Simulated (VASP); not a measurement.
These are LDA (Ceperley-Alder, Perdew-Zunger), VASP's LDA PAW potentials (set 64) (plane waves; VASP) values and carry that method's errors.

A VASP calculation is set up with these files.

INCAR:
```
ALGO = Normal   ! blocked Davidson
LMAXMIX = 4   ! l cut-off of mixed one-centre charges
PREC = Accurate
ISMEAR = 1   ! Methfessel-Paxton
EDIFFG = -0.02   ! ionic stop
IBRION = 2   ! conjugate gradients
SIGMA = 0.1
LREAL = .FALSE.
LASPH = .TRUE.   ! aspherical one-centre terms
SYSTEM = Sr
NSW = 40
ISIF = 3   ! ions, shape and volume
PSTRESS = 450   ! kbar
NELM = 100
ENCUT = 500   ! plane-wave cut-off (eV)
LCHARG = .FALSE.
LWAVE = .FALSE.
EDIFF = 1E-6   ! SCF stop (eV)
```

KPOINTS:
```
Automatic mesh
0
Gamma
14 14 14
0 0 0
```

File POSCAR:
```
Sr
1.0
  0.0000000000   2.2448972300   2.2448972300
  2.2448972300   0.0000000000   2.2448972300
  2.2448972300   2.2448972300   0.0000000000
Sr
1
Cart
  0.0000000000   0.0000000000   0.0000000000
```

POTCAR, in this order: Sr_sv (LDA.64 set). Program: vasp_std.

Output of the run:

**OSZICAR**
```
       N       E                     dE             d eps       ncg     rms          rms(c)
DAV:   1     0.362126119196E+02    0.36213E+02   -0.57645E+03  1872   0.106E+03
DAV:   2     0.357826473456E+00   -0.35855E+02   -0.35186E+02  2371   0.184E+02
DAV:   3    -0.466348865095E+00   -0.82418E+00   -0.79943E+00  2425   0.238E+01
DAV:   4    -0.477799711467E+00   -0.11451E-01   -0.11444E-01  2480   0.225E+00
DAV:   5    -0.477966208333E+00   -0.16650E-03   -0.16646E-03  2434   0.185E-01    0.199E+01
DAV:   6    -0.405808029178E+00    0.72158E-01   -0.76211E-02  2577   0.193E+00    0.114E+01
DAV:   7    -0.384733590637E+00    0.21074E-01   -0.98898E-02  2544   0.197E+00    0.100E+00
DAV:   8    -0.385141179456E+00   -0.40759E-03   -0.63471E-03  2054   0.736E-01    0.265E-01
DAV:   9    -0.385078581256E+00    0.62598E-04   -0.17454E-04  2431   0.129E-01    0.846E-02
DAV:  10    -0.385074627974E+00    0.39533E-05   -0.15884E-05  2196   0.555E-02    0.178E-02
DAV:  11    -0.385075068561E+00   -0.44059E-06   -0.12671E-06  1790   0.753E-03
   1 F= 0.59700093E+01 E0= 0.59700548E+01  d E =0.597001E+01
       N       E                     dE             d eps       ncg     rms          rms(c)
DAV:   1    -0.738281117840E+01   -0.69977E+01   -0.21816E+02  2190   0.133E+02    0.893E+01
DAV:   2     0.310784671510E-01    0.74139E+01   -0.10456E+01  2231   0.289E+01    0.149E+01
DAV:   3     0.140230545827E+01    0.13712E+01   -0.26251E+00  2592   0.128E+01    0.198E+01
DAV:   4     0.151757076170E+01    0.11527E+00   -0.12003E+00  2594   0.720E+00    0.873E+00
DAV:   5     0.144810543962E+01   -0.69465E-01   -0.50548E-02  2790   0.141E+00    0.409E+00
DAV:   6     0.140271264969E+01   -0.45393E-01   -0.57985E-02  2698   0.191E+00    0.549E-01
DAV:   7     0.140098304296E+01   -0.17296E-02   -0.45224E-03  2798   0.565E-01    0.137E-01
DAV:   8     0.140100232412E+01    0.19281E-04   -0.11077E-04  2592   0.885E-02    0.436E-02
DAV:   9     0.140099728212E+01   -0.50420E-05   -0.10727E-05  1934   0.478E-02    0.712E-03
DAV:  10     0.140099733292E+01    0.50805E-07   -0.21681E-07   983   0.417E-03
   2 F= 0.59996386E+01 E0= 0.60002684E+01  d E =0.296293E-01
       N       E                     dE             d eps       ncg     rms          rms(c)
DAV:   1    -0.218234320770E+01   -0.35833E+01   -0.53676E+01  2373   0.628E+01    0.293E+01
DAV:   2     0.587996546851E-01    0.22411E+01   -0.51549E+00  2486   0.206E+01    0.790E+00
DAV:   3     0.468582585114E+00    0.40978E+00   -0.14992E+00  2631   0.811E+00    0.720E+00
DAV:   4     0.381548518363E+00   -0.87034E-01   -0.18938E-01  2772   0.298E+00    0.413E+00
DAV:   5     0.328158537412E+00   -0.53390E-01   -0.13551E-01  2726   0.268E+00    0.602E-01
DAV:   6     0.328218577103E+00    0.60040E-04   -0.12885E-03  2596   0.420E-01    0.275E-01
DAV:   7     0.328065249480E+00   -0.15333E-03   -0.61931E-04  2769   0.194E-01    0.438E-02
DAV:   8     0.328064430271E+00   -0.81921E-06   -0.27513E-06  1874   0.160E-02
   3 F= 0.57995187E+01 E0= 0.57993831E+01  d E =-.170491E+00
       N       E                     dE             d eps       ncg     rms          rms(c)
DAV:   1     0.355731309098E+00    0.27666E-01   -0.61884E-02  2620   0.214E+00    0.653E-01
DAV:   2     0.358261059946E+00    0.25298E-02   -0.40702E-03  2509   0.524E-01    0.179E-01
DAV:   3     0.358689516982E+00    0.42846E-03   -0.21630E-03  2525   0.322E-01    0.996E-02
DAV:   4     0.358587764603E+00   -0.10175E-03   -0.95978E-05  2802   0.658E-02    0.407E-02
DAV:   5     0.358549538585E+00   -0.38226E-04   -0.77677E-05  2686   0.662E-02    0.158E-02
DAV:   6     0.358549040069E+00   -0.49852E-06   -0.16555E-06  1647   0.150E-02
   4 F= 0.57992490E+01 E0= 0.57991780E+01  d E =-.170760E+00
```

File OUTCAR:
```
------------------------ aborting loop because EDIFF is reached ----------------------------------------
  FORCE on cell =-STRESS in cart. coord.  units (eV):
  Direction    XX          YY          ZZ          XY          YZ          ZX
  --------------------------------------------------------------------------------------
  Total        5.4260028      5.4260028      5.4260028      0.0000000      0.0000000      0.0000000
  in kB      448.7843992    448.7843992    448.7843992      0.0000000      0.0000000      0.0000000
  external PRESSURE =      -1.2156008 kB  Pullay stress =     450.0000000 kB
  volume of cell :       19.37
      direct lattice vectors                 reciprocal lattice vectors
     0.000000000  2.131609352  2.131609352    -0.234564555  0.234564555  0.234564555
     2.131609352 -0.000000000  2.131609352     0.234564555 -0.234564555  0.234564555
     2.131609352  2.131609352 -0.000000000     0.234564555  0.234564555 -0.234564555
 POSITION                                       TOTAL-FORCE (eV/Angst)
 -----------------------------------------------------------------------------------
      2.13161     -0.00000      2.13161        -0.000000      0.000000      0.000000
 -----------------------------------------------------------------------------------
    total drift:                                0.000000     -0.000000      0.000000
  FREE ENERGIE OF THE ION-ELECTRON SYSTEM (eV)
  ---------------------------------------------------
  free  energy   TOTEN  =         0.3585490401 eV

  energy  without entropy=        0.3583361075  energy(sigma->0) =        0.35847806
  enthalpy is  TOTEN    =         5.7992490207 eV   P V=        5.4406999806

 reached required accuracy - stopping structural energy minimisation
```
(Selected blocks of OUTCAR.)

**CONTCAR**
```
Sr
   1.00000000000000
     0.0000000000000000    2.1316093522299204    2.1316093522299204
     2.1316093522299204   -0.0000000000000000    2.1316093522299204
     2.1316093522299204    2.1316093522299204   -0.0000000000000000
  Sr
     1
Direct
     0.0000000000000000    1.0000000000000000    0.0000000000000000
```

Energy and stress use the plane-wave basis of the starting cell.

The compound is Sr in the fcc structure. This run relaxes it under an external pressure of 45 GPa. Symmetry was kept, so distortions that lower it aren't found. Fcc is hypothetical at this pressure: real strontium leaves it for other structures at far lower pressures.
